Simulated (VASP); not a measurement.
# LiCoSe2 (R-3m) in VASP: single point with PBE+U

Aim: the single point of LiCoSe2 with PBE+U.

All numbers are computed with VASP 6.6.1; they aren't measurements. Logs are shortened: lines on timing, memory, paths and dates and some standing lists are left out, and cuts for length are marked.

### 1 The cell of the first run

The structure is trigonal, space group R-3m (No. 166). The conventional cell has a = 3.690 Å, b = 3.690 Å, c = 17.834 Å, α = 90.00°, β = 90.00°, γ = 120.00°. Li (site symmetry -3m) has 6 Se at 2.64 Å within 3.5 Å. Within 3.4 Å of Co (site symmetry -3m) lie 6 Se at 2.55 Å. Se (site symmetry 3m) has 3 Co at 2.55 Å and 3 Li at 2.64 Å and 12 Se at 3.53 to 3.79 Å within 3.8 Å.

### 2 Single point, PBE+U, collinear spin

INCAR reads:

```
ALGO     = Normal         # electronic algorithm
EDIFF    = 1E-7           # SCF threshold, eV
ENCUT    = 520            # plane-wave cutoff, eV
GGA      = PE             # functional
ISIF     = 2              # what is computed and relaxed
ISMEAR   = -1             # smearing method
ISPIN    = 2              # spin polarisation
KPAR     = 4            
LASPH    = T              # aspherical terms in the spheres
LCHARG   = F              # write CHGCAR
LDAU     = T              # DFT+U
LDAUJ    = 0 0 0        
LDAUL    = -1 2 -1        # shell
LDAUPRINT= 1            
LDAUTYPE = 2            
LDAUU    = 0 2.62 0       # U, eV
LMAXMIX  = 4              # l up to which the mixer works
LORBIT   = 11             # projections on sites
LREAL    = F              # projectors in reciprocal space
LWAVE    = F              # write WAVECAR
MAGMOM   = 0.03 0.03 2.38 2.38 -0.1 -0.1 -0.1 -0.1 # initial moments
NBANDS   = 38             # bands
NELM     = 150            # most SCF steps
PREC     = Accurate       # precision mode
SIGMA    = 0.05           # smearing width, eV
```

KPOINTS reads:

```
k-points
0
Gamma
  9 6 5
```

POSCAR reads:

```
LiCoSe2
1.0
    1.8449200760     -3.1954953080      0.0000000000
    1.8449200760      1.0651651030      5.9447554900
   -5.5347602280     -3.1954953080      0.0000000000
Li Co Se
2 2 4
Direct
    0.5000000000      0.0000000000      0.5000000000
    0.0000000000      0.0000000000      0.0000000000
    0.5000000000      0.5000000000      0.0000000000
    0.0000000000      0.5000000000      0.5000000000
    0.5000000000      0.7363753200      0.7454584400
    0.0000000000      0.7363753200      0.2454584400
    0.5000000000      0.2636246800      0.2545415600
    0.0000000000      0.2636246800      0.7545415600
```

Potentials or basis: VASP PAW PBE potentials, release 64 (Li_sv, Co, Se).

Started as:

```
$ cat potpaw_PBE.64/Li_sv/POTCAR potpaw_PBE.64/Co/POTCAR potpaw_PBE.64/Se/POTCAR > POTCAR
$ mpirun -np 4 vasp_std > vasp.out
```

OUTCAR:

```text
EDIFF = 1E-7
   ENCUT = 520
   GGA = PE
   ISIF = 2
   ISMEAR = -1
   ISPIN = 2
   LASPH = T
   LORBIT = 11
   LREAL = F
   NELM = 150
   PREC = Accurate

 ion  position               nearest neighbor table
   1  0.500  0.000  0.500-   5 2.64   6 2.64   7 2.64   8 2.64   6 2.64   8 2.64
   2  0.000  0.000  0.000-   5 2.64   6 2.64   8 2.64   7 2.64   5 2.64   7 2.64
   3  0.500  0.500  0.000-   5 2.55   7 2.55   8 2.55   6 2.55   6 2.55   8 2.55
   4  0.000  0.500  0.500-   6 2.55   7 2.55   8 2.55   5 2.55   5 2.55   7 2.55
   5  0.500  0.736  0.745-   3 2.55   4 2.55   4 2.55   2 2.64   1 2.64   2 2.64
   6  0.000  0.736  0.245-   3 2.55   4 2.55   3 2.55   1 2.64   2 2.64   1 2.64
   7  0.500  0.264  0.255-   3 2.55   4 2.55   4 2.55   2 2.64   1 2.64   2 2.64
   8  0.000  0.264  0.755-   4 2.55   3 2.55   3 2.55   2 2.64   1 2.64   1 2.64

  LATTYP: Found a simple monoclinic cell.
 ALAT       =     6.3149366283
 B/A-ratio  =     0.5843035916
 C/A-ratio  =     1.0120435076
 COS(beta)  =    -0.3373478359

  Lattice vectors:

 A1 = (   1.8449200760,   1.0651651030,   5.9447554900)
 A2 = (  -1.8449200760,   3.1954953080,   0.0000000000)
 A3 = (  -5.5347602280,  -3.1954953080,   0.0000000000)

Analysis of symmetry for initial positions (statically):
=====================================================================
 Subroutine PRICEL returns following result:

  LATTYP: Found a trigonal (rhomboedric) cell.
 ALAT       =     6.3149366283
 COS(alpha) =     0.8292946564
[... 12 lines left out ...]
 Subroutine GETGRP returns: Found  4 space group operations
 (whereof  4 operations were pure point group operations)
 out of a pool of  4 trial point group operations.

The static configuration has the point symmetry C_2h.

Analysis of symmetry for dynamics (positions and initial velocities):
=====================================================================
 Subroutine PRICEL returns following result:

  LATTYP: Found a trigonal (rhomboedric) cell.
 ALAT       =     6.3149366283
 COS(alpha) =     0.8292946564
[... 12 lines left out ...]
 Subroutine GETGRP returns: Found  4 space group operations
 (whereof  4 operations were pure point group operations)
 out of a pool of  4 trial point group operations.

The dynamic configuration has the point symmetry C_2h.

Analysis of structural, dynamic, and magnetic symmetry:
=====================================================================
 Subroutine PRICEL returns following result:

  LATTYP: Found a trigonal (rhomboedric) cell.
 ALAT       =     6.3149366283
 COS(alpha) =     0.8292946564
[... 12 lines left out ...]
 Subroutine GETGRP returns: Found  4 space group operations
 (whereof  4 operations were pure point group operations)
 out of a pool of  4 trial point group operations.

The overall configuration has the point symmetry C_2h.

 Subroutine INISYM returns: Found  4 space group operations
 (whereof  4 operations are pure point group operations),
 and found     2 'primitive' translations

----------------------------------------------------------------------------------------

                                     Primitive cell

  volume of cell :      70.0938

[... 159 lines left out ...]
  o =  0.7831  v =  0.2725 -0.7261  0.0000  0.4192 -0.4719  0.0000  0.0000  0.0000  0.0000  0.0000      0.0000  0.0000  0.0000  0.0000  0.0000  0.0000  0.0000  0.0000  0.0000  0.0000
  o =  0.7848  v = -0.4609 -0.4232 -0.0164 -0.7331 -0.2661  0.0000  0.0000  0.0000  0.0000  0.0000      0.0000  0.0000  0.0000  0.0000  0.0000  0.0000  0.0000  0.0000  0.0000  0.0000
  o =  0.9239  v =  0.0000  0.0000  0.0000  0.0000  0.0000 -0.3874 -0.5474 -0.0000  0.3160  0.6711      0.0000  0.0000  0.0000  0.0000  0.0000  0.0000  0.0000  0.0000  0.0000  0.0000
  o =  0.9241  v =  0.0000  0.0000  0.0000  0.0000  0.0000 -0.6570  0.3250 -0.0451  0.5628 -0.3793      0.0000  0.0000  0.0000  0.0000  0.0000  0.0000  0.0000  0.0000  0.0000  0.0000
  o =  0.9299  v = -0.4192 -0.4719 -0.0000  0.2725  0.7261  0.0000  0.0000  0.0000  0.0000  0.0000      0.0000  0.0000  0.0000  0.0000  0.0000  0.0000  0.0000  0.0000  0.0000  0.0000
  o =  0.9306  v =  0.7301 -0.2658  0.0816 -0.4604  0.4215  0.0000  0.0000  0.0000  0.0000  0.0000      0.0000  0.0000  0.0000  0.0000  0.0000  0.0000  0.0000  0.0000  0.0000  0.0000
  o =  0.9361  v = -0.0674  0.0148  0.9965  0.0256 -0.0389  0.0000  0.0000  0.0000  0.0000  0.0000      0.0000  0.0000  0.0000  0.0000  0.0000  0.0000  0.0000  0.0000  0.0000  0.0000

atom =   4  type =  2  l = 2

 onsite density matrix

spin component  1

  0.8886  0.0006 -0.0015 -0.0660  0.0013
  0.0006  0.8266 -0.0009 -0.0003 -0.0667
 -0.0015 -0.0009  0.9360 -0.0016 -0.0008
 -0.0660 -0.0003 -0.0016  0.8263  0.0006
  0.0013 -0.0667 -0.0008  0.0006  0.8871

spin component  2

  0.6327 -0.0012  0.0163 -0.3432 -0.0075
 -0.0012  0.5100  0.0014  0.0074 -0.3418
  0.0163  0.0014  0.6469  0.0024  0.0094
 -0.3432  0.0074  0.0024  0.5186 -0.0012
 -0.0075 -0.3418  0.0094 -0.0012  0.6413

 occupancies and eigenvectors

  o =  0.2272  v =  0.0000  0.0000  0.0000  0.0000  0.0000 -0.5641 -0.3790  0.0343 -0.6564 -0.3257      0.0000  0.0000  0.0000  0.0000  0.0000  0.0000  0.0000  0.0000  0.0000  0.0000
  o =  0.2274  v =  0.0000  0.0000  0.0000  0.0000  0.0000 -0.3160  0.6711 -0.0000 -0.3874  0.5474      0.0000  0.0000  0.0000  0.0000  0.0000  0.0000  0.0000  0.0000  0.0000  0.0000
  o =  0.6469  v =  0.0000  0.0000  0.0000  0.0000  0.0000  0.0103 -0.0277 -0.9984 -0.0480  0.0059      0.0000  0.0000  0.0000  0.0000  0.0000  0.0000  0.0000  0.0000  0.0000  0.0000
  o =  0.7831  v =  0.2725 -0.7261  0.0000  0.4192 -0.4719  0.0000  0.0000  0.0000  0.0000  0.0000      0.0000  0.0000  0.0000  0.0000  0.0000  0.0000  0.0000  0.0000  0.0000  0.0000
  o =  0.7848  v = -0.4609 -0.4232 -0.0164 -0.7331 -0.2661  0.0000  0.0000  0.0000  0.0000  0.0000      0.0000  0.0000  0.0000  0.0000  0.0000  0.0000  0.0000  0.0000  0.0000  0.0000
  o =  0.9239  v =  0.0000  0.0000  0.0000  0.0000  0.0000 -0.3874 -0.5474 -0.0000  0.3160  0.6711      0.0000  0.0000  0.0000  0.0000  0.0000  0.0000  0.0000  0.0000  0.0000  0.0000
  o =  0.9241  v =  0.0000  0.0000  0.0000  0.0000  0.0000 -0.6570  0.3250 -0.0451  0.5628 -0.3793      0.0000  0.0000  0.0000  0.0000  0.0000  0.0000  0.0000  0.0000  0.0000  0.0000
  o =  0.9299  v = -0.4192 -0.4719 -0.0000  0.2725  0.7261  0.0000  0.0000  0.0000  0.0000  0.0000      0.0000  0.0000  0.0000  0.0000  0.0000  0.0000  0.0000  0.0000  0.0000  0.0000
  o =  0.9306  v =  0.7301 -0.2658  0.0816 -0.4604  0.4215  0.0000  0.0000  0.0000  0.0000  0.0000      0.0000  0.0000  0.0000  0.0000  0.0000  0.0000  0.0000  0.0000  0.0000  0.0000
  o =  0.9361  v = -0.0674  0.0148  0.9965  0.0256 -0.0389  0.0000  0.0000  0.0000  0.0000  0.0000      0.0000  0.0000  0.0000  0.0000  0.0000  0.0000  0.0000  0.0000  0.0000  0.0000

 number of electron      47.9999982 magnetization       1.7190191

 Free energy of the ion-electron system (eV)
  ---------------------------------------------------
  ext. energy  EPLUGINS =         0.00000000
  ---------------------------------------------------
  free energy    TOTEN  =       -31.74992689 eV

  energy without entropy =      -31.69276865  energy(sigma->0) =      -31.72134777

 E-fermi :   4.2047     XC(G=0): -10.0509

 val. band max:        4.2029488045   @ k =   0.0000   0.3333   0.4000
 cond. band min:       4.2052124696   @ k =   0.2222   0.5000   0.4000
 fundamental gap:      0.0022636651
 Fermi energy:         4.2047355221

 spin component 1

 k-point     1 :       0.0000    0.0000    0.0000
  band No.  band energies     occupation
      1     -41.4633      1.00000
      2     -41.4618      1.00000
      3      -9.3515      1.00000
      4      -8.0323      1.00000
      5      -7.9425      1.00000
      6      -7.7004      1.00000
[... 1865 lines left out ...]
     35      12.2763      0.00000
     36      12.5475      0.00000

 [... further k-points ...]

 [bands above 36 left out]

------------------------ aborting loop because EDIFF is reached ----------------------------------------

  FORCE on cell =-STRESS in cart. coord.  units (eV):
  Direction    XX          YY          ZZ          XY          YZ          ZX
  --------------------------------------------------------------------------------------
  -------------------------------------------------------------------------------------
  Total       -2.1880216     -2.1659585     -2.5315299     -0.0191072      0.0240522      0.0416646
  in kB      -25.0064740    -24.7543186    -28.9323639     -0.2183730      0.2748878      0.4761771
  external PRESSURE =     -26.2310521 kB  Pullay stress =       0.0000000 kB

 VOLUME and BASIS-vectors are now :
 -----------------------------------------------------------------------------
  energy-cutoff  :      520.00
  volume of cell :      140.19
      direct lattice vectors                 reciprocal lattice vectors
     1.844920076 -3.195495308  0.000000000     0.135507225 -0.234705399  0.000000000
     1.844920076  1.065165103  5.944755490     0.000000000  0.000000000  0.168215497
    -5.534760228 -3.195495308  0.000000000    -0.135507225 -0.078235133  0.056071832

 POSITION                                       TOTAL-FORCE (eV/Angst)
 -----------------------------------------------------------------------------------
     -1.84492     -3.19550      0.00000        -0.000000     -0.000000     -0.000000
      0.00000      0.00000      0.00000         0.000000      0.000000      0.000000
      1.84492     -1.06517      2.97238         0.000000     -0.000000     -0.000000
     -1.84492     -1.06517      2.97238         0.000000      0.000000     -0.000000
     -1.84492     -3.19550      4.37757         0.007621      0.004400     -0.922982
      0.00000      0.00000      4.37757         0.007621      0.004400     -0.922982
      0.00000     -2.13033      1.56718        -0.007621     -0.004400      0.922982
     -3.68984     -2.13033      1.56718        -0.007621     -0.004400      0.922982
 -----------------------------------------------------------------------------------
    total drift:                               -0.000000     -0.000000      0.000000

  FREE ENERGIE OF THE ION-ELECTRON SYSTEM (eV)
  ---------------------------------------------------
  free  energy   TOTEN  =       -31.7499268878 eV

  energy  without entropy=      -31.6927686539  energy(sigma->0) =      -31.72134777

 total charge

# of ion       s       p       d       tot
------------------------------------------
    1        2.017   0.048   0.000   2.065
    2        2.017   0.048   0.000   2.065
    3        0.331   0.344   7.290   7.965
    4        0.331   0.344   7.290   7.965
    5        1.460   2.329   0.028   3.817
    6        1.460   2.329   0.028   3.817
    7        1.460   2.329   0.028   3.817
    8        1.460   2.329   0.028   3.817
--------------------------------------------------
tot         10.538  10.101  14.691  35.331

 magnetization (x)

# of ion       s       p       d       tot
------------------------------------------
    1        0.002  -0.000   0.000   0.002
    2        0.002  -0.000   0.000   0.002
    3        0.015   0.011   1.415   1.441
    4        0.015   0.011   1.415   1.441
    5        0.000  -0.206   0.002  -0.204
    6        0.000  -0.206   0.002  -0.204
    7        0.000  -0.206   0.002  -0.204
    8        0.000  -0.206   0.002  -0.204
--------------------------------------------------
tot          0.036  -0.804   2.838   2.070
```

It took 22 min on 4 MPI ranks of Intel Xeon Platinum 8259CL at 2.50GHz (Skylake/Cascade Lake), shared host; peak memory 0.72 GiB.

Results:

* Free energy: -31.7499 eV
* Largest force: 0.923 eV/Å
* Net moment: 1.72 μB per cell
* Site moments: Li +0.00; Co +1.44; Se -0.20 μB
* Valence electrons inside the program's atomic spheres: Li 2.06; Co 7.96; Se 3.82

Forces on the atoms (eV/Å):
```
Li   0.000  0.000  0.000
Li   0.000  0.000  0.000
Co   0.000  0.000  0.000
Co   0.000  0.000  0.000
Se   0.008  0.004 -0.923
Se   0.008  0.004 -0.923
Se  -0.008 -0.004  0.923
Se  -0.008 -0.004  0.923
```

Eigenvalues of the final occupation matrices:
```csv
site,spin,trace,eigenvalues
site 3 d,1,4.36,0.78 0.78 0.93 0.93 0.94
site 3 d,2,2.95,0.23 0.23 0.65 0.92 0.92
site 4 d,1,4.36,0.78 0.78 0.93 0.93 0.94
site 4 d,2,2.95,0.23 0.23 0.65 0.92 0.92
```

Caveat: the cutoff is under 1.25 times the usual one of these potentials, so pressure, stress and relaxed cells hold a basis-set (Pulay) error.
